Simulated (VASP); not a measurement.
# B32As32H (a cell with a defect) in VASP: single point with PBEsol

Aim: the single point of B32As32H (a cell with a defect) with PBEsol.

All numbers are computed with VASP 6.6.1; they aren't measurements. Logs are shortened: lines on timing, memory, paths and dates and some standing lists are left out, and cuts for length are marked.

## Step 1: The cell of the first run

The cell holds a defect, 65 atoms: a = 9.536 Å, b = 9.536 Å, c = 9.536 Å, α = 90.00°, β = 90.00°, γ = 90.00°.

## Step 2: Single point, PBEsol

The input, INCAR:

```
SYSTEM = B32As32H
PREC     = Accurate       ! precision mode
ENCUT    = 420            ! plane-wave cutoff, eV
EDIFF    = 1E-6           ! SCF threshold, eV
ISMEAR   = -1             ! smearing method
SIGMA    = 0.05           ! smearing width, eV
LREAL    = Auto         
LASPH    = .True.         ! aspherical terms in the spheres
NELM     = 120            ! most SCF steps
ALGO     = Normal         ! electronic algorithm
ISIF     = 2              ! what is computed and relaxed
LWAVE    = .False.        ! write WAVECAR
LCHARG   = .False.        ! write CHGCAR
GGA      = PS             ! functional
NELECT   = 256.0        
ISYM     = 0            
NBANDS   = 166            ! bands
GGA_COMPAT= .False.
```

The input, KPOINTS:

```
Automatic mesh
0
Gamma
  1 1 1
  0.25 0.25 0.25
```

The input, POSCAR:

```
B32As32H
1.0
    9.5357640000      0.0000000000      0.0000000000
    0.0000000000      9.5357640000      0.0000000000
    0.0000000000      0.0000000000      9.5357640000
B As H
32 32 1
Direct
    0.0011940000      0.0010220000      0.0007560000
    0.9990150000      0.0015900000      0.5001240000
    0.0004020000      0.5023370000      0.0002250000
    0.9990610000      0.5027380000      0.5005350000
    0.5005930000      0.0013800000      0.0009730000
    0.4997700000      0.0019370000      0.5008490000
    0.5010030000      0.5014120000      0.0015200000
    0.4996300000      0.5058300000      0.4955520000
    0.2500680000      0.2533970000      0.0005870000
    0.2466730000      0.2461470000      0.4970140000
    0.2508320000      0.7510050000      0.9999040000
    0.2493810000      0.7537280000      0.4997160000
    0.7554860000      0.2481360000      0.0058020000
    0.7502800000      0.2534230000      0.5003690000
    0.7503190000      0.7523220000      0.0006600000
    0.7495420000      0.7510100000      0.5012190000
    0.2497790000      0.0015690000      0.2493350000
    0.2504970000      0.0018910000      0.7501460000
    0.2501970000      0.5026910000      0.2493970000
    0.2451840000      0.5059140000      0.7498890000
    0.7504210000      0.0010150000      0.2515370000
    0.7505720000      0.0014610000      0.7509640000
    0.7498920000      0.5023680000      0.2507000000
    0.7512040000      0.5014030000      0.7513340000
    0.0004270000      0.2507050000      0.2507680000
    0.9999340000      0.2517510000      0.7504820000
    0.9999650000      0.7518430000      0.2503200000
    0.9990230000      0.7539090000      0.7509800000
    0.5001550000      0.2517230000      0.2502350000
    0.5137700000      0.2409350000      0.7641940000
    0.5006510000      0.7538850000      0.2494250000
    0.5000420000      0.7521900000      0.7503850000
    0.1255420000      0.1273270000      0.1251470000
    0.1236180000      0.1254980000      0.6262880000
    0.1252590000      0.6275660000      0.1250460000
    0.1219230000      0.6309920000      0.6242050000
    0.6257600000      0.1256970000      0.1272490000
    0.6278050000      0.1261820000      0.6244140000
    0.6257450000      0.6281530000      0.1261130000
    0.6244130000      0.6264440000      0.6268620000
    0.3755590000      0.3772310000      0.1258950000
    0.3554510000      0.3918220000      0.6057490000
    0.3754070000      0.8771310000      0.1248650000
    0.3753410000      0.8772940000      0.6256670000
    0.8773800000      0.3782170000      0.1276990000
    0.8755790000      0.3772580000      0.6258850000
    0.8755640000      0.8771110000      0.1258850000
    0.8744780000      0.8771900000      0.6257350000
    0.3759350000      0.1255000000      0.3739310000
    0.3741240000      0.1260530000      0.8782030000
    0.3738850000      0.6309210000      0.3723010000
    0.3765080000      0.6264520000      0.8747410000
    0.8748450000      0.1273200000      0.3758700000
    0.8769140000      0.1257190000      0.8760980000
    0.8747130000      0.6275690000      0.3755830000
    0.8757680000      0.6281490000      0.8760830000
    0.1237550000      0.3791650000      0.3740910000
    0.1245780000      0.3771630000      0.8751750000
    0.1244960000      0.8780000000      0.3748120000
    0.1262400000      0.8769410000      0.8758340000
    0.6248870000      0.3771480000      0.3748700000
    0.6353770000      0.3773080000      0.8856980000
    0.6255020000      0.8769380000      0.3765750000
    0.6253990000      0.8770700000      0.8757310000
    0.4785800000      0.3634820000      0.7304100000
```

Potentials or basis: VASP PAW PBE potentials, release 64 (B, As, H).

Command:

```sh
cat potpaw_PBE.64/B/POTCAR potpaw_PBE.64/As/POTCAR potpaw_PBE.64/H/POTCAR > POTCAR
mpirun -np 1 vasp_std > vasp.out
```

OUTCAR:

```text
SYSTEM = B32As32H
   PREC = Accurate
   ENCUT = 420
   EDIFF = 1E-6
   ISMEAR = -1
   LREAL = Auto
   LASPH = .True.
   NELM = 120
   ISIF = 2
   GGA = PS
   NELECT = 256.0
   ISYM = 0

 ion  position               nearest neighbor table
   1  0.001  0.001  0.001-  54 2.06  60 2.06  47 2.06  33 2.06
   2  0.999  0.002  0.500-  53 2.06  59 2.06  48 2.06  34 2.06
   3  0.000  0.502  0.000-  58 2.06  56 2.06  45 2.06  35 2.06
   4  0.999  0.503  0.501-  55 2.06  46 2.06  57 2.06  36 2.06
   5  0.501  0.001  0.001-  43 2.06  50 2.06  64 2.06  37 2.07
   6  0.500  0.002  0.501-  44 2.06  49 2.06  63 2.06  38 2.07
[... 56 lines left out ...]
  63  0.626  0.877  0.377-  21 2.06  16 2.06   6 2.06  31 2.07
  64  0.625  0.877  0.876-  22 2.06   5 2.06  15 2.06  32 2.07
  65  0.479  0.363  0.730-  30 1.26  42 1.69

IMPORTANT INFORMATION: All symmetrisations will be switched off!
NOSYMM: (Re-)initialisation of all symmetry stuff for point group C_1.

----------------------------------------------------------------------------------------

                                     Primitive cell

  volume of cell :     867.0946

  direct lattice vectors                    reciprocal lattice vectors
     9.535764000  0.000000000  0.000000000     0.104868367  0.000000000  0.000000000
     0.000000000  9.535764000  0.000000000     0.000000000  0.104868367  0.000000000
     0.000000000  0.000000000  9.535764000     0.000000000  0.000000000  0.104868367

  length of vectors
     9.535764000  9.535764000  9.535764000     0.104868367  0.104868367  0.104868367

  position of ions in fractional coordinates (direct lattice)
     0.001194000  0.001022000  0.000756000
     0.999015000  0.001590000  0.500124000
     0.000402000  0.502337000  0.000225000
     0.999061000  0.502738000  0.500535000
     0.500593000  0.001380000  0.000973000
     0.499770000  0.001937000  0.500849000
[... 57 lines left out ...]
     0.625399000  0.877070000  0.875731000
     0.478580000  0.363482000  0.730410000

  ion indices of the primitive-cell ions
   primitive index   ion index
                 1           1
                 2           2
                 3           3
                 4           4
                 5           5
                 6           6
[... 57 lines left out ...]
                64          64
                65          65

----------------------------------------------------------------------------------------

 KPOINTS: Automatic mesh

Automatic generation of k-mesh.
 Grid dimensions read from file:
 generate k-points for:    1    1    1

 Generating k-lattice:

  Cartesian coordinates                     Fractional coordinates (reciprocal lattice)
     0.104868367  0.000000000  0.000000000     1.000000000  0.000000000  0.000000000
     0.000000000  0.104868367  0.000000000     0.000000000  1.000000000  0.000000000
     0.000000000  0.000000000  0.104868367     0.000000000  0.000000000  1.000000000

  Length of vectors
     0.104868367  0.104868367  0.104868367

  Shift w.r.t. Gamma in fractional coordinates (k-lattice)
     0.250000000  0.250000000  0.250000000

 Subroutine IBZKPT returns following result:
 ===========================================

 Found      4 irreducible k-points:

 Following reciprocal coordinates:
            Coordinates               Weight
  0.250000  0.250000  0.250000      2.000000
 -0.250000  0.250000  0.250000      2.000000
 -0.250000 -0.250000  0.250000      2.000000
  0.250000 -0.250000  0.250000      2.000000
   k-points           NKPTS =      4   k-points in BZ     NKDIM =      4   number of bands    NBANDS=    166
   number of dos      NEDOS =    301   number of ions     NIONS =     65
   total plane-waves  NPLWV = 262144
   dimension x,y,z NGX =    64 NGY =   64 NGZ =   64
   dimension x,y,z NGXF=   128 NGYF=  128 NGZF=  128
   ions per type =              32  32   1
   NGX,Y,Z   is equivalent  to a cutoff of  11.16, 11.16, 11.16 a.u.
   NGXF,Y,Z  is equivalent  to a cutoff of  22.32, 22.32, 22.32 a.u.
 SYSTEM =  B32As32H
   PREC   = accura    normal or accurate (medium, high low for compatibility)
   ISTART =      0    job   : 0-new  1-cont  2-samecut
   ICHARG =      2    charge: 1-file 2-atom 10-const
   ISPIN  =      1    spin polarized calculation?
   LNONCOLLINEAR =      F non collinear calculations
   LSORBIT =      F    spin-orbit coupling
   LASPH  =      T    aspherical Exc in radial PAW
   ENCUT  =  420.0 eV  30.87 Ry    5.56 a.u.  15.93 15.93 15.93*2*pi/ulx,y,z
   NELM   =    120;   NELMIN=  2; NELMDL= -5     # of ELM steps
   EDIFF  = 0.1E-05   stopping-criterion for ELM
   LREAL  =      T    real-space projection
   EDIFFG = 0.1E-04   stopping-criterion for IOM
   NSW    =      0    number of steps for IOM
   IBRION =     -1    ionic relax: 0-MD 1-quasi-New 2-CG
   NFREE  =      0    steps in history (QN), initial steepest desc. (CG)
   ISIF   =      2    stress and relaxation
   ISYM   =      0    0-nonsym 1-usesym 2-fastsym
   POTIM  = 0.5000    time-step for ionic-motion
   TEBEG  =    0.0;   TEEND  =   0.0 temperature during run
   PSTRESS=    0.0 pullay stress
   NELECT =     256.0000    total number of electrons
   NUPDOWN=      -1.0000    fix difference up-down
   EMIN   =  10.00;   EMAX   =-10.00  energy-range for DOS
   EFERMI =   0.00;   METHOD = LEGACY
   ISMEAR =    -1;   SIGMA  =   0.05  broadening in eV -4-tet -1-fermi 0-gaus
   EFERMI_NEDOS =   21; number of points for ismear=-14 and -15
   IALGO  =     38    algorithm
   IMIX   =      4    mixing-type and parameters
     AMIX     =   0.40;   BMIX     =  1.00
     AMIX_MAG =   1.60;   BMIX_MAG =  1.00
  volume/ion in A,a.u.               =      13.34        90.02
  Fermi-wavevector in a.u.,A,eV,Ry     =   1.090099  2.059989 16.168022  1.188316
  Thomas-Fermi vector in A             =   2.226316
   LORBIT       =      0    0 simple, 1 ext, 2 COOP (PROOUT), +10 PAW based schemes
   GGA     = PS    functional components
   LHFCALC =     F    Hartree Fock is set to
   AEXX    =    0.0000 exact exchange contribution
   IVDW    =     0    specifies the selected vdW correction
   LEPSILON=     F    determine dielectric tensor
   LRPA    =     F    only Hartree local field effects (RPA)
 non-spin polarized calculation
  energy-cutoff  :      420.00
  volume of cell :      867.09
 maximum number of plane-waves:     16959
   NGX = 31   NGY = 31   NGZ = 31

 number of electron     255.9999958 magnetization

 Free energy of the ion-electron system (eV)
  ---------------------------------------------------
  ext. energy  EPLUGINS =         0.00000000
  ---------------------------------------------------
  free energy    TOTEN  =      -398.11829365 eV

  energy without entropy =     -398.11827733  energy(sigma->0) =     -398.11828549

 E-fermi :   6.2928     XC(G=0): -10.7524

 val. band max:        5.6966592660   @ k =  -0.2500  -0.2500   0.2500
 cond. band min:       6.8552322271   @ k =  -0.2500   0.2500   0.2500
 fundamental gap:      1.1585729611
 Fermi energy:         6.2927830600

 k-point     1 :       0.2500    0.2500    0.2500
  band No.  band energies     occupation
      1      -9.1857      2.00000
      2      -8.6050      2.00000
      3      -8.4616      2.00000
      4      -8.4184      2.00000
      5      -7.9046      2.00000
      6      -7.8159      2.00000
[... 132 lines left out ...]
    139       8.8917      0.00000
    140       8.8985      0.00000

 k-point     2 :      -0.2500    0.2500    0.2500
  band No.  band energies     occupation
      1      -9.1887      2.00000
      2      -8.5771      2.00000
      3      -8.4770      2.00000
      4      -8.4219      2.00000
      5      -7.9092      2.00000
      6      -7.8313      2.00000
[... 132 lines left out ...]
    139       8.8953      0.00000
    140       8.9047      0.00000

 k-point     3 :      -0.2500   -0.2500    0.2500
  band No.  band energies     occupation
      1      -9.1887      2.00000
      2      -8.5772      2.00000
      3      -8.4770      2.00000
      4      -8.4218      2.00000
      5      -7.9091      2.00000
      6      -7.8313      2.00000
[... 132 lines left out ...]
    139       8.8955      0.00000
    140       8.9046      0.00000

 k-point     4 :       0.2500   -0.2500    0.2500
  band No.  band energies     occupation
      1      -9.1838      2.00000
      2      -8.6305      2.00000
      3      -8.4323      2.00000
      4      -8.4186      2.00000
      5      -7.9189      2.00000
      6      -7.7936      2.00000
[... 132 lines left out ...]
    139       8.8544      0.00000
    140       8.8969      0.00000
 [bands above 140 left out]

------------------------ aborting loop because EDIFF is reached ----------------------------------------

  FORCE on cell =-STRESS in cart. coord.  units (eV):
  Direction    XX          YY          ZZ          XY          YZ          ZX
  --------------------------------------------------------------------------------------
  -------------------------------------------------------------------------------------
  Total       -0.4459407     -1.4469708     -0.4412936     -1.9004957     -1.9819641      1.4832189
  in kB       -0.8239885     -2.6736458     -0.8154020     -3.5116481     -3.6621817      2.7406233
  external PRESSURE =      -1.4376788 kB  Pullay stress =       0.0000000 kB

 VOLUME and BASIS-vectors are now :
 -----------------------------------------------------------------------------
  energy-cutoff  :      420.00
  volume of cell :      867.09
      direct lattice vectors                 reciprocal lattice vectors
     9.535764000  0.000000000  0.000000000     0.104868367  0.000000000  0.000000000
     0.000000000  9.535764000  0.000000000     0.000000000  0.104868367  0.000000000
     0.000000000  0.000000000  9.535764000     0.000000000  0.000000000  0.104868367

 POSITION                                       TOTAL-FORCE (eV/Angst)
 -----------------------------------------------------------------------------------
      0.01139      0.00975      0.00721         0.030019      0.036724      0.030006
      9.52637      0.01516      4.76906         0.028571      0.024502      0.038212
      0.00383      4.79017      0.00215         0.026880      0.041445      0.038804
      9.52681      4.79399      4.77298         0.031893      0.026718      0.022939
      4.77354      0.01316      0.00928         0.051147      0.028247      0.034912
      4.76569      0.01847      4.77598         0.037489      0.029442      0.030546
[... 57 lines left out ...]
      5.96366      8.36353      8.35076        -0.036937     -0.036666     -0.030517
      4.56363      3.46608      6.96502        -0.111865      0.069769     -0.114681
 -----------------------------------------------------------------------------------
    total drift:                                0.027470      0.250546      0.121830

  FREE ENERGIE OF THE ION-ELECTRON SYSTEM (eV)
  ---------------------------------------------------
  free  energy   TOTEN  =      -398.1182936497 eV

  energy  without entropy=     -398.1182773302  energy(sigma->0) =     -398.11828549
```

Run time: 20 min. Hardware: 1 thread of Intel Xeon 8259CL, shared host; peak memory 0.72 GiB.

What came out:

- Free energy: -398.1183 eV
- Largest force: 0.219 eV/Å

Forces in eV/Å, atoms in the order of the input:
```
B    0.030  0.037  0.030
B    0.029  0.025  0.038
B    0.027  0.041  0.039
B    0.032  0.027  0.023
B    0.051  0.028  0.035
B    0.037  0.029  0.031
B    0.017  0.036  0.021
B    0.050 -0.002  0.055
B    0.031  0.022  0.029
B   -0.007  0.035 -0.009
B    0.045  0.032  0.029
B    0.042  0.025  0.039
B    0.058  0.079  0.061
B    0.032  0.022  0.030
B    0.030  0.042  0.027
B    0.033  0.032  0.036
B    0.041  0.028  0.026
B    0.036  0.032  0.031
B    0.027  0.031  0.029
B    0.054 -0.003  0.048
B    0.033  0.037  0.027
B    0.036  0.030  0.043
B    0.043  0.037  0.027
B    0.019  0.037  0.015
B    0.054  0.107  0.050
B    0.028  0.032  0.029
B    0.038  0.031  0.032
B    0.046  0.025  0.054
B    0.030  0.034  0.031
B    0.005 -0.103  0.000
B    0.055  0.022  0.042
B    0.037  0.033  0.035
As  -0.037 -0.023 -0.023
As  -0.032 -0.037  0.001
As  -0.049 -0.038 -0.042
As  -0.038 -0.031 -0.064
As  -0.019 -0.025 -0.034
As  -0.029 -0.006 -0.045
As  -0.051 -0.037 -0.054
As  -0.043 -0.036 -0.044
As  -0.029 -0.027 -0.026
As   0.138  0.099  0.138
As  -0.052 -0.042 -0.038
As  -0.037 -0.025 -0.032
As  -0.026 -0.128 -0.028
As  -0.027 -0.029 -0.026
As  -0.034 -0.025 -0.027
As  -0.036 -0.038 -0.045
As  -0.003 -0.035 -0.028
As  -0.049 -0.004 -0.034
As  -0.064 -0.027 -0.041
As  -0.045 -0.033 -0.041
As  -0.027 -0.021 -0.033
As  -0.035 -0.028 -0.021
As  -0.051 -0.034 -0.042
As  -0.054 -0.039 -0.047
As  -0.006 -0.099 -0.007
As  -0.044 -0.027 -0.022
As  -0.045 -0.026 -0.035
As  -0.041 -0.027 -0.031
As  -0.025 -0.028 -0.042
As  -0.044 -0.058 -0.041
As  -0.036 -0.019 -0.032
As  -0.037 -0.037 -0.031
H   -0.112  0.070 -0.115
```

Caveat: the cell carries a net charge on a neutralising background, which shifts energy and pressure; the cell is charged against a uniform background, so pressure and absolute levels hang on convention; the PAW data sets were made with another functional, which shifts forces and pressure a little.
